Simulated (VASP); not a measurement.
```
Co2LuGe2
1.0
   -1.94069     1.94069     4.97408
    1.94069    -1.94069     4.97408
    1.94069     1.94069    -4.97408
Lu Co Ge
1 2 2
Cartesian
  0.00000   0.00000   0.00000
  0.00000   1.94069   2.48704
  1.94069   0.00000   2.48704
  0.00000   0.00000   3.72002
  0.00000   0.00000   6.22815
```

The base run (VASP): PBE GGA, plane waves, VASP's PBE PAW potentials (set 64). Numerical set-up: 400 eV cut-off, 10×10×10 Γ-centred mesh, first-order Methfessel-Paxton smearing of 0.10 eV, potentials Lu_3 Co Ge_d.

One setting is varied; ΔE counts from the most expensive setting. The base run took about 7 core-minutes. Times come from single runs on busy shared machines, so they are rough: good to a factor of about 2.

Pressures at a finite cut-off, here 400 eV, hold a Pulay part, which wasn't tested here.

```csv
setting,cost over the base run,electronic steps,ΔE (meV/atom),pressure (GPa)
KPOINTS 1×1×1 Γ-centred mesh,about 1/10,28,1119.3,10.05
KPOINTS 4×4×4 Γ-centred mesh,about 1/6,15,5.2,4.22
KPOINTS 5×5×5 Γ-centred mesh,about 1/4,15,-3.5,4.08
base run,reference,15,0.0,4.09
```

Left out are runs that failed, have no time on record or changed the cell.

The structure comes from a computed database's Co2LuGe2 entry (I4/mmm); how it stands against other phases isn't given here. The cell was not relaxed at this level.
